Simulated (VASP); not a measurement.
Calculation: PBE GGA, VASP's PBE PAW potentials (set 64) (plane waves; VASP).

A VASP calculation is set up with these files.

INCAR:
```
# general
SYSTEM   =  In
PREC     =  Accurate
ENCUT    =  800
LREAL    =  .FALSE.
LASPH    =  .TRUE.

# electronic loop
EDIFF    =  1E-6
NELM     =  100
ALGO     =  Normal
LMAXMIX  =  4

# smearing
ISMEAR   =  1
SIGMA    =  0.1

# functional
GGA      =  PE

# ions
ISIF     =  2

# output
LWAVE    =  .FALSE.
LCHARG   =  .FALSE.
```

File KPOINTS:
```
Automatic mesh
0
Gamma
14 14 14
0 0 0
```

**POSCAR**
```
In
1.0
 -1.6058150000   1.6233970000   2.4289540000
  1.6058150000  -1.6233970000   2.4289540000
  1.6058150000   1.6233970000  -2.4289540000
In
1
Direct
  0.0000000000   0.0000000000   0.0000000000
```

POTCAR, in this order: In_d (PBE.64 set). Program: vasp_std.

The run wrote:

OSZICAR:
```
       N       E                     dE             d eps       ncg     rms          rms(c)
DAV:   1     0.812196103368E+02    0.81220E+02   -0.83563E+03  8574   0.223E+03
DAV:   2     0.607295899262E+00   -0.80612E+02   -0.79402E+02  8672   0.329E+02
DAV:   3    -0.249915613779E+01   -0.31065E+01   -0.30850E+01  9932   0.708E+01
DAV:   4    -0.256617117858E+01   -0.67015E-01   -0.66987E-01 10720   0.105E+01
DAV:   5    -0.256899762525E+01   -0.28264E-02   -0.28263E-02 10300   0.182E+00    0.246E+00
DAV:   6    -0.254415232349E+01    0.24845E-01   -0.47181E-02  9930   0.489E+00    0.122E+00
DAV:   7    -0.253913706258E+01    0.50153E-02   -0.15094E-02 10038   0.258E+00    0.270E-01
DAV:   8    -0.253880843724E+01    0.32863E-03   -0.88291E-04 10722   0.595E-01    0.348E-02
DAV:   9    -0.253881255760E+01   -0.41204E-05   -0.13775E-05 11426   0.599E-02    0.144E-02
DAV:  10    -0.253881365688E+01   -0.10993E-05   -0.14357E-06  7496   0.165E-02    0.211E-03
DAV:  11    -0.253881359292E+01    0.63959E-07   -0.17203E-07  4746   0.765E-03
   1 F= -.25388136E+01 E0= -.25387710E+01  d E =-.127894E-03
```

**OUTCAR**
```
------------------------ aborting loop because EDIFF is reached ----------------------------------------
  FORCE on cell =-STRESS in cart. coord.  units (eV):
  Direction    XX          YY          ZZ          XY          YZ          ZX
  --------------------------------------------------------------------------------------
  Total        0.5416096      0.5386918      0.6116229      0.0000000      0.0000000      0.0000000
  in kB       34.2607947     34.0762184     38.6896466      0.0000000      0.0000000      0.0000000
  external PRESSURE =      35.6755532 kB  Pullay stress =       0.0000000 kB
  volume of cell :       25.33
      direct lattice vectors                 reciprocal lattice vectors
    -1.605815000  1.623397000  2.428954000     0.000000000  0.307996134  0.205849926
     1.605815000 -1.623397000  2.428954000     0.311368371  0.000000000  0.205849926
     1.605815000  1.623397000 -2.428954000     0.311368371  0.307996134  0.000000000
 POSITION                                       TOTAL-FORCE (eV/Angst)
 -----------------------------------------------------------------------------------
      0.00000      0.00000      0.00000        -0.000000      0.000000     -0.000000
 -----------------------------------------------------------------------------------
    total drift:                                0.000000      0.000000     -0.000000
  FREE ENERGIE OF THE ION-ELECTRON SYSTEM (eV)
  ---------------------------------------------------
  free  energy   TOTEN  =        -2.5388135929 eV

  energy  without entropy=       -2.5386856985  energy(sigma->0) =       -2.53877096
```
(Selected blocks of OUTCAR.)

The crystal is In in a slightly distorted bct structure: the a and b axes differ by about 1%, so the cell is body-centred orthorhombic (Immm). The cell was not relaxed at this level. The run is one of a series of settings (ENCUT = 800 against the base run), some of them coarse on purpose.
